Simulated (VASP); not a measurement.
OSZICAR of a VASP run on Mg$_{2}$Si (antifluorite):

**OSZICAR**
```
       N       E                     dE             d eps       ncg     rms          rms(c)
DAV:   1     0.259529595460E+01    0.25953E+01   -0.24635E+03   256   0.591E+02
DAV:   2    -0.923463362070E+01   -0.11830E+02   -0.11269E+02   360   0.598E+01
DAV:   3    -0.945800875592E+01   -0.22338E+00   -0.22338E+00   280   0.935E+00
DAV:   4    -0.945910762697E+01   -0.10989E-02   -0.10989E-02   432   0.792E-01
DAV:   5    -0.945910850240E+01   -0.87542E-06   -0.87537E-06   304   0.187E-02    0.351E+00
DAV:   6    -0.896514376549E+01    0.49396E+00   -0.12353E+00   296   0.463E+00    0.198E+00
DAV:   7    -0.889546495325E+01    0.69679E-01   -0.40301E-01   304   0.285E+00    0.914E-01
DAV:   8    -0.889540587334E+01    0.59080E-04   -0.10937E-02   288   0.772E-01    0.223E-01
DAV:   9    -0.889540797775E+01   -0.21044E-05   -0.13403E-04   376   0.890E-02    0.161E-01
DAV:  10    -0.889549400611E+01   -0.86028E-04   -0.20002E-04   264   0.825E-02    0.677E-02
DAV:  11    -0.889548887146E+01    0.51346E-05   -0.73028E-06   336   0.149E-02    0.382E-02
DAV:  12    -0.889548694288E+01    0.19286E-05   -0.12983E-05   256   0.168E-02    0.483E-03
DAV:  13    -0.889548701449E+01   -0.71611E-07   -0.36319E-07   192   0.411E-03
   1 F= -.88954870E+01 E0= -.88954800E+01  d E =-.140898E-04
```

Task: Which electronic solver shows in the log?

Result: It is blocked Davidson (ALGO = Normal, or the opening steps of other solvers). The INCAR had ALGO = Normal.

Task: Can the final energy be trusted as converged?

Result: The run converged. It stopped with EDIFF = 1E-6, NELM = 100 (PBE GGA, plane waves, VASP's PBE PAW potentials (set 64)).

The compound is Mg2Si in the antifluorite structure. The cell was not relaxed at this level.
